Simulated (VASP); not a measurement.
Method: r2SCAN meta-GGA, VASP's PBE PAW potentials (set 64) (plane waves; VASP).

The input files of a VASP run:

### INCAR
```
SYSTEM=SrTe
PREC=Accurate; ENCUT=520; LREAL=F
LASPH=T
EDIFF=1E-6; NELM=100; ALGO=Normal
LMAXMIX=4; LMIXTAU=T
ISMEAR=0; SIGMA=0.05
METAGGA=R2SCAN
IBRION=2; NSW=60; ISIF=3
EDIFFG=-0.01
LWAVE=F; LCHARG=F
```

File KPOINTS:
```
Automatic mesh
0
Gamma
6 6 6
0 0 0
```

POSCAR:
```
SrTe
1.0
  0.0000000000   3.3300000000   3.3300000000
  3.3300000000   0.0000000000   3.3300000000
  3.3300000000   3.3300000000   0.0000000000
Sr Te
1 1
Direct
  0.0000000000   0.0000000000   0.0000000000
  0.5000000000   0.5000000000   0.5000000000
```

POTCAR, in this order: Sr_sv Te (PBE.64 set). Program: vasp_std.

Output

**OSZICAR**
```
       N       E                     dE             d eps       ncg     rms          rms(c)
DAV:   1     0.373876483461E+02    0.37388E+02   -0.74318E+03   384   0.122E+03
DAV:   2    -0.435155522078E+02   -0.80903E+02   -0.75900E+02   460   0.213E+02
DAV:   3    -0.484985147482E+02   -0.49830E+01   -0.49249E+01   560   0.482E+01
DAV:   4    -0.486949113994E+02   -0.19640E+00   -0.19605E+00   580   0.883E+00
DAV:   5    -0.486984480727E+02   -0.35367E-02   -0.35361E-02   504   0.110E+00    0.135E+01
DAV:   6    -0.444011816320E+02    0.42973E+01   -0.18963E+00   532   0.880E+00    0.919E+00
DAV:   7    -0.453999473077E+02   -0.99877E+00   -0.88024E-01   528   0.961E+00    0.161E+00
DAV:   8    -0.452598267822E+02    0.14012E+00   -0.61857E-01   480   0.667E+00    0.249E+00
DAV:   9    -0.444770882069E+02    0.78274E+00   -0.20723E-01   404   0.479E+00    0.104E+00
DAV:  10    -0.445821851810E+02   -0.10510E+00   -0.38177E-02   472   0.202E+00    0.472E-01
DAV:  11    -0.445196328602E+02    0.62552E-01   -0.66997E-02   392   0.293E+00    0.818E-01
DAV:  12    -0.445475150866E+02   -0.27882E-01   -0.26048E-02   392   0.183E+00    0.363E-01
DAV:  13    -0.445845231264E+02   -0.37008E-01   -0.90425E-03   408   0.902E-01    0.245E-01
DAV:  14    -0.445917704111E+02   -0.72473E-02   -0.46961E-03   424   0.851E-01    0.158E-01
DAV:  15    -0.445918526291E+02   -0.82218E-04   -0.79110E-04   476   0.310E-01    0.815E-02
DAV:  16    -0.445919430881E+02   -0.90459E-04   -0.79568E-05   468   0.989E-02    0.901E-02
DAV:  17    -0.445920061946E+02   -0.63106E-04   -0.18626E-05   456   0.560E-02    0.638E-02
DAV:  18    -0.445920420145E+02   -0.35820E-04   -0.78547E-05   428   0.107E-01    0.110E-02
DAV:  19    -0.445920735877E+02   -0.31573E-04   -0.25594E-05   560   0.564E-02    0.680E-03
DAV:  20    -0.445920584558E+02    0.15132E-04   -0.62803E-06   464   0.280E-02    0.103E-02
DAV:  21    -0.445920879148E+02   -0.29459E-04   -0.15517E-05   432   0.527E-02    0.471E-03
DAV:  22    -0.445920886842E+02   -0.76938E-06   -0.53741E-07   340   0.848E-03
   1 F= -.44592089E+02 E0= -.44592089E+02  d E =-.445921E+02
       N       E                     dE             d eps       ncg     rms          rms(c)
DAV:   1    -0.446417192973E+02   -0.49631E-01   -0.13862E+00   392   0.929E+00    0.151E+00
DAV:   2    -0.446096271663E+02    0.32092E-01   -0.11722E-01   524   0.278E+00    0.960E-01
DAV:   3    -0.445957918335E+02    0.13835E-01   -0.39371E-02   620   0.139E+00    0.463E-01
DAV:   4    -0.445958942474E+02   -0.10241E-03   -0.29301E-03   440   0.580E-01    0.297E-01
DAV:   5    -0.445952232093E+02    0.67104E-03   -0.48169E-03   576   0.696E-01    0.900E-02
DAV:   6    -0.445960524435E+02   -0.82923E-03   -0.24073E-03   392   0.701E-01    0.103E-01
DAV:   7    -0.445963480613E+02   -0.29562E-03   -0.14659E-04   456   0.153E-01    0.349E-02
DAV:   8    -0.445964135579E+02   -0.65497E-04   -0.74958E-05   456   0.105E-01    0.131E-02
DAV:   9    -0.445963929591E+02    0.20599E-04   -0.45196E-05   452   0.820E-02    0.113E-02
DAV:  10    -0.445964044991E+02   -0.11540E-04   -0.19418E-05   408   0.560E-02    0.119E-03
DAV:  11    -0.445964079070E+02   -0.34079E-05   -0.21808E-06   448   0.195E-02    0.324E-03
DAV:  12    -0.445964076378E+02    0.26918E-06   -0.27231E-07   260   0.683E-03
   2 F= -.44596408E+02 E0= -.44596408E+02  d E =-.431895E-02
       N       E                     dE             d eps       ncg     rms          rms(c)
DAV:   1    -0.445981927573E+02   -0.17849E-02   -0.47026E-02   408   0.171E+00    0.291E-01
DAV:   2    -0.445970495677E+02    0.11432E-02   -0.37957E-03   492   0.517E-01    0.169E-01
DAV:   3    -0.445965430282E+02    0.50654E-03   -0.16451E-03   616   0.290E-01    0.793E-02
DAV:   4    -0.445965927423E+02   -0.49714E-04   -0.10172E-04   448   0.105E-01    0.485E-02
DAV:   5    -0.445965997135E+02   -0.69713E-05   -0.94575E-05   576   0.998E-02    0.173E-02
DAV:   6    -0.445966246283E+02   -0.24915E-04   -0.50556E-05   420   0.957E-02    0.133E-02
DAV:   7    -0.445966254760E+02   -0.84761E-06   -0.46638E-06   576   0.219E-02
   3 F= -.44596625E+02 E0= -.44596625E+02  d E =-.453679E-02
```

File OUTCAR:
```
------------------------ aborting loop because EDIFF is reached ----------------------------------------
  FORCE on cell =-STRESS in cart. coord.  units (eV):
  Direction    XX          YY          ZZ          XY          YZ          ZX
  --------------------------------------------------------------------------------------
  Total        0.0025396      0.0025396      0.0025396     -0.0000000      0.0000000     -0.0000000
  in kB        0.0538309      0.0538309      0.0538309     -0.0000000      0.0000000     -0.0000000
  external PRESSURE =       0.0538309 kB  Pullay stress =       0.0000000 kB
  volume of cell :       75.59
      direct lattice vectors                 reciprocal lattice vectors
     0.000000000  3.355858758  3.355858758    -0.148993160  0.148993160  0.148993160
     3.355858758  0.000000000  3.355858758     0.148993160 -0.148993160  0.148993160
     3.355858758  3.355858758  0.000000000     0.148993160  0.148993160 -0.148993160
 POSITION                                       TOTAL-FORCE (eV/Angst)
 -----------------------------------------------------------------------------------
      0.00000      0.00000      0.00000         0.000000      0.000000     -0.000000
      3.35586      3.35586      3.35586         0.000000     -0.000000      0.000000
 -----------------------------------------------------------------------------------
    total drift:                                0.000000      0.000000      0.000000
  FREE ENERGIE OF THE ION-ELECTRON SYSTEM (eV)
  ---------------------------------------------------
  free  energy   TOTEN  =       -44.5966254760 eV

  energy  without entropy=      -44.5966254760  energy(sigma->0) =      -44.59662548

 reached required accuracy - stopping structural energy minimisation
```
(Selected blocks of OUTCAR.)

CONTCAR:
```
SrTe
   1.00000000000000
     0.0000000000000000    3.3558587580260708    3.3558587580260708
     3.3558587580260708    0.0000000000000000    3.3558587580260708
     3.3558587580260708    3.3558587580260708    0.0000000000000000
  Sr              Te
     1     1
Direct
     0.0000000000000000    0.0000000000000000    0.0000000000000000
     0.5000000000000000    0.5000000000000000    0.5000000000000000
```

Energy and stress use the plane-wave basis of the starting cell.

The compound is SrTe in the rock salt structure. This run relaxes it. Symmetry was kept, so distortions that lower it aren't found.
